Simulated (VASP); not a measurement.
# Harmonic vibrations of a molecule for 8 molecules with fluorine

PBE, harmonic vibrations, VASP 6.6.1. k mesh: 1 × 1 × 1; ENCUT (eV): 400.

| System | SMILES |
|---|---|
| C₂H₂F₄ | FCC(F)(F)F |
| GeCH₅F | [CH3][GeH2][F] |
| SnC₂H₃F | C#[C][SnH2][F] |
| BC₂HF₂ | C#CB(F)F |
| MgNH₂F | [NH2][Mg][F] |
| ScN₂H₄F | [NH2][Sc]([NH2])[F] |
| GeNH₂F | [NH2][Ge][F] |
| TaNHF₃ | [NH]=[Ta]([F])([F])[F] |

Order these by zero-point energy, the largest first.

## Answer

| System | Zero-point energy (eV) | Vibrational entropy at 298 K (meV/K) |
|---|---|---|
| GeCH₅F | 1.438 | 0.371 |
| ScN₂H₄F | 1.337 | 0.713 |
| C₂H₂F₄ | 1.184 | 0.429 |
| SnC₂H₃F | 0.891 | 0.513 |
| BC₂HF₂ | 0.752 | 0.330 |
| GeNH₂F | 0.715 | 0.207 |
| MgNH₂F | 0.676 | 0.404 |
| TaNHF₃ | 0.530 | 0.574 |

## Input for SnC₂H₃F

INCAR.step1:
```
ALGO = Normal
EDIFF = 1E-8
EDIFFG = -0.002
ENCUT = 400
IBRION = 2
ISIF = 2
ISMEAR = 0
ISYM = 0
LASPH = True
LCHARG = False
LREAL = False
LWAVE = False
NELM = 100
NSW = 60
POTIM = 0.5
PREC = Accurate
SIGMA = 0.01
```

INCAR.step2, as INCAR.step1 but for:
```
- EDIFFG = -0.002
- IBRION = 2
- ISIF = 2
- NSW = 60
- POTIM = 0.5
+ IBRION = 5
+ NFREE = 2
+ NSW = 1
+ POTIM = 0.015
```

KPOINTS:
```
k-points
0
Gamma
  1 1 1
```

POSCAR.step1:
```
SnH3C2F
1.0
   12.0000000000      0.0000000000      0.0000000000
    0.0000000000     15.0000000000      0.0000000000
    0.0000000000      0.0000000000     12.0000000000
C Sn F H
2 1 1 3
Direct
    0.5682333300      0.4022766700      0.5296541700
    0.5449000000      0.4797366700      0.5162958300
    0.5080750000      0.6135566700      0.4962875000
    0.3878250000      0.6166300000      0.3908208300
    0.5882250000      0.3335833300      0.5408875000
    0.4556166700      0.6585300000      0.6148458300
    0.6143416700      0.6692166700      0.4343708300
```

Commands (each step's output is kept before the next begins):
```
cat potpaw_PBE.64/C/POTCAR potpaw_PBE.64/Sn_d/POTCAR potpaw_PBE.64/F/POTCAR potpaw_PBE.64/H/POTCAR > POTCAR
cp INCAR.step1 INCAR
cp POSCAR.step1 POSCAR
mpirun -np 8 vasp_gam > vasp.out
cp CONTCAR POSCAR
cp INCAR.step2 INCAR
mpirun -np 8 vasp_gam > vasp.out
```

Run times: 8 timed runs behind this (inputs of 5 to 8 atoms) needed 14 to 38 min of wall time each (median 29 min), on 4 to 8 MPI ranks of various AMD EPYC and Intel Xeon processors. The hosts were shared with other jobs, which can slow a run.
